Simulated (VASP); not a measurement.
# LuHg (Pm-3m) in VASP: single point with PBEsol

Aim: the single point of LuHg with PBEsol.

Everything below comes from runs of VASP 6.6.1. Logs are shortened: lines on timing, memory, paths and dates and some standing lists are left out, and cuts for length are marked.

## Step 1: The cell of the first run

Symmetry: Pm-3m, No. 221, cubic system. The conventional cell has a = 3.590 Å, b = 3.590 Å, c = 3.590 Å, α = 90.00°, β = 90.00°, γ = 90.00°. Within 4.1 Å of Lu (site symmetry m-3m) lie 8 Hg at 3.11 Å and 6 Lu at 3.59 Å. Within 4.1 Å of Hg (site symmetry m-3m) lie 8 Lu at 3.11 Å and 6 Hg at 3.59 Å.

## Step 2: Single point, PBEsol

Input file INCAR:

```
SYSTEM = LuHg
PREC = Accurate ; ENCUT = 600
EDIFF = 1E-6 ; ISMEAR = 0
SIGMA = 0.1 ; LREAL = .FALSE.
LASPH = .TRUE. ; NELM = 120
ALGO = Normal ; ISIF = 2
LWAVE = .FALSE. ; LCHARG = .FALSE.
GGA = PS ; NBANDS = 26
GGA_COMPAT = .FALSE.
```

Input file KPOINTS:

```
Automatic mesh
0
G
  12 12 12
  0 0 0
```

Input file POSCAR:

```
LuHg
1.0
    3.5896664627      0.0000000000      0.0000000000
    0.0000000000      3.5896664627      0.0000000000
    0.0000000000      0.0000000000      3.5896664627
Lu Hg
1 1
Direct
    0.0000000000      0.0000000000      0.0000000000
    0.5000000000      0.5000000000      0.5000000000
```

Potentials or basis: VASP PAW PBE potentials, release 64 (Lu, Hg).

Launch:

```
cat potpaw_PBE.64/Lu/POTCAR potpaw_PBE.64/Hg/POTCAR > POTCAR
mpirun -np 1 vasp_std > vasp.out
```

OUTCAR:

```text
SYSTEM = LuHg
   PREC = Accurate
   ENCUT = 600
   EDIFF = 1E-6
   ISMEAR = 0
   LREAL = .FALSE.
   LASPH = .TRUE.
   NELM = 120
   ISIF = 2
   GGA = PS

 ion  position               nearest neighbor table
   1  0.000  0.000  0.000-   2 3.11   2 3.11   2 3.11   2 3.11   2 3.11   2 3.11   2 3.11   2 3.11

   2  0.500  0.500  0.500-   1 3.11   1 3.11   1 3.11   1 3.11   1 3.11   1 3.11   1 3.11   1 3.11

  LATTYP: Found a simple cubic cell.
 ALAT       =     3.5896664627

  Lattice vectors:

 A1 = (   3.5896664627,   0.0000000000,   0.0000000000)
 A2 = (   0.0000000000,   3.5896664627,   0.0000000000)
 A3 = (   0.0000000000,   0.0000000000,   3.5896664627)

Analysis of symmetry for initial positions (statically):
=====================================================================
 Subroutine PRICEL returns:
 Original cell was already a primitive cell.

 Routine SETGRP: Setting up the symmetry group for a
 simple cubic supercell.

 Subroutine GETGRP returns: Found 48 space group operations
 (whereof 48 operations were pure point group operations)
 out of a pool of 48 trial point group operations.

The static configuration has the point symmetry O_h .

Analysis of symmetry for dynamics (positions and initial velocities):
=====================================================================
 Subroutine PRICEL returns:
 Original cell was already a primitive cell.

 Routine SETGRP: Setting up the symmetry group for a
 simple cubic supercell.

 Subroutine GETGRP returns: Found 48 space group operations
 (whereof 48 operations were pure point group operations)
 out of a pool of 48 trial point group operations.

The dynamic configuration has the point symmetry O_h .

 Subroutine INISYM returns: Found 48 space group operations
 (whereof 48 operations are pure point group operations),
 and found     1 'primitive' translations

----------------------------------------------------------------------------------------

                                     Primitive cell

  volume of cell :      46.2554

  direct lattice vectors                    reciprocal lattice vectors
     3.589666463  0.000000000  0.000000000     0.278577414  0.000000000  0.000000000
     0.000000000  3.589666463  0.000000000     0.000000000  0.278577414  0.000000000
     0.000000000  0.000000000  3.589666463     0.000000000  0.000000000  0.278577414

  length of vectors
     3.589666463  3.589666463  3.589666463     0.278577414  0.278577414  0.278577414

  position of ions in fractional coordinates (direct lattice)
     0.000000000  0.000000000  0.000000000
[... 77 lines left out ...]
   NELM   =    120;   NELMIN=  2; NELMDL= -5     # of ELM steps
   EDIFF  = 0.1E-05   stopping-criterion for ELM
   LREAL  =      F    real-space projection
   EDIFFG = 0.1E-04   stopping-criterion for IOM
   NSW    =      0    number of steps for IOM
   IBRION =     -1    ionic relax: 0-MD 1-quasi-New 2-CG
   NFREE  =      0    steps in history (QN), initial steepest desc. (CG)
   ISIF   =      2    stress and relaxation
   ISYM   =      2    0-nonsym 1-usesym 2-fastsym
   POTIM  = 0.5000    time-step for ionic-motion
   TEBEG  =    0.0;   TEEND  =   0.0 temperature during run
   PSTRESS=    0.0 pullay stress
   NELECT =      37.0000    total number of electrons
   NUPDOWN=      -1.0000    fix difference up-down
   EMIN   =  10.00;   EMAX   =-10.00  energy-range for DOS
   EFERMI =   0.00;   METHOD = LEGACY
   ISMEAR =     0;   SIGMA  =   0.10  broadening in eV -4-tet -1-fermi 0-gaus
   EFERMI_NEDOS =   21; number of points for ismear=-14 and -15
   IALGO  =     38    algorithm
   IMIX   =      4    mixing-type and parameters
     AMIX     =   0.40;   BMIX     =  1.00
     AMIX_MAG =   1.60;   BMIX_MAG =  1.00
  volume/ion in A,a.u.               =      23.13       156.07
  Fermi-wavevector in a.u.,A,eV,Ry     =   1.519689  2.871795 31.422027  2.309454
  Thomas-Fermi vector in A             =   2.628641
   LORBIT       =      0    0 simple, 1 ext, 2 COOP (PROOUT), +10 PAW based schemes
   GGA     = PS    functional components
   LHFCALC =     F    Hartree Fock is set to
   AEXX    =    0.0000 exact exchange contribution
   IVDW    =     0    specifies the selected vdW correction
   LEPSILON=     F    determine dielectric tensor
   LRPA    =     F    only Hartree local field effects (RPA)
 non-spin polarized calculation
 Gauss-broadening in eV      SIGMA  =   0.10
  energy-cutoff  :      600.00
  volume of cell :       46.26
 maximum number of plane-waves:      1568
 NGX is ok and might be reduce to    30
   NGX = 15   NGY = 15   NGZ = 15

 number of electron      37.0000007 magnetization

 Free energy of the ion-electron system (eV)
  ---------------------------------------------------
  ext. energy  EPLUGINS =         0.00000000
  ---------------------------------------------------
  free energy    TOTEN  =        -6.59373030 eV

  energy without entropy =       -6.58682311  energy(sigma->0) =       -6.59027670

 E-fermi :   3.5705     XC(G=0): -11.6014

 val. band max:        3.5501427428   @ k =   0.1667   0.0000   0.0000
 cond. band min:       3.5772164827   @ k =   0.1667   0.0833   0.0000
 fundamental gap:      0.0270737399
 Fermi energy:         3.5704522020

 k-point     1 :       0.0000    0.0000    0.0000
  band No.  band energies     occupation
      1     -53.2469      2.00000
      2     -23.8294      2.00000
      3     -23.8294      2.00000
      4     -23.8294      2.00000
      5      -5.3350      2.00000
      6      -4.4779      2.00000
[... 685 lines left out ...]
     25      10.9833      0.00000
     26      13.0282      0.00000

 [... further k-points ...]

------------------------ aborting loop because EDIFF is reached ----------------------------------------

  FORCE on cell =-STRESS in cart. coord.  units (eV):
  Direction    XX          YY          ZZ          XY          YZ          ZX
  --------------------------------------------------------------------------------------
  -------------------------------------------------------------------------------------
  Total        0.0822666      0.0822666      0.0822666      0.0000000     -0.0000000     -0.0000000
  in kB        2.8495210      2.8495210      2.8495210      0.0000000     -0.0000000     -0.0000000
  external PRESSURE =       2.8495210 kB  Pullay stress =       0.0000000 kB

 VOLUME and BASIS-vectors are now :
 -----------------------------------------------------------------------------
  energy-cutoff  :      600.00
  volume of cell :       46.26
      direct lattice vectors                 reciprocal lattice vectors
     3.589666463  0.000000000  0.000000000     0.278577414  0.000000000  0.000000000
     0.000000000  3.589666463  0.000000000     0.000000000  0.278577414  0.000000000
     0.000000000  0.000000000  3.589666463     0.000000000  0.000000000  0.278577414

 POSITION                                       TOTAL-FORCE (eV/Angst)
 -----------------------------------------------------------------------------------
      0.00000      0.00000      0.00000         0.000000      0.000000      0.000000
      1.79483      1.79483      1.79483         0.000000      0.000000      0.000000
 -----------------------------------------------------------------------------------
    total drift:                                0.000000     -0.000000     -0.000000

  FREE ENERGIE OF THE ION-ELECTRON SYSTEM (eV)
  ---------------------------------------------------
  free  energy   TOTEN  =        -6.5937302956 eV

  energy  without entropy=       -6.5868231073  energy(sigma->0) =       -6.59027670
```

OSZICAR:

```text
N       E                     dE             d eps       ncg     rms          rms(c)
DAV:   1     0.232892443812E+03    0.23289E+03   -0.17147E+04  5872   0.510E+03
DAV:   2     0.124403490043E+02   -0.22045E+03   -0.21057E+03  4826   0.557E+02
DAV:   3    -0.639172853842E+01   -0.18832E+02   -0.18495E+02  4760   0.115E+02
DAV:   4    -0.701385019443E+01   -0.62212E+00   -0.61800E+00  5954   0.183E+01
DAV:   5    -0.702657808981E+01   -0.12728E-01   -0.12712E-01  5264   0.257E+00    0.587E+00
DAV:   6    -0.663916834726E+01    0.38741E+00   -0.10087E+00  5862   0.102E+01    0.365E+00
DAV:   7    -0.660535675501E+01    0.33812E-01   -0.91936E-02  5922   0.368E+00    0.181E+00
DAV:   8    -0.659363428290E+01    0.11722E-01   -0.20775E-02  6548   0.122E+00    0.161E-01
DAV:   9    -0.659367556732E+01   -0.41284E-04   -0.12530E-03  6328   0.630E-01    0.980E-02
DAV:  10    -0.659372910815E+01   -0.53541E-04   -0.13149E-04  6458   0.123E-01    0.210E-02
DAV:  11    -0.659372999415E+01   -0.88600E-06   -0.16108E-05  4872   0.292E-02    0.513E-03
DAV:  12    -0.659373029563E+01   -0.30148E-06   -0.76546E-07  3476   0.136E-02
   1 F= -.65937303E+01 E0= -.65902767E+01  d E =-.690719E-02
```

It took 2.6 min on 1 thread of Intel Xeon 8259CL, shared host; peak memory 0.28 GiB.

What came out:

```
Free energy            : -6.5937 eV
Pressure               : 0.3 GPa
Band gap on the k mesh : zero (an odd number of electrons rules out a gap without spin polarisation)
```

Caveat: the PAW data sets were made with another functional, which shifts forces and pressure a little; spin-orbit coupling is left out, which moves the levels of the heavy elements.

The gap in the log of VASP goes by the Fermi energy; the results here count the filled bands.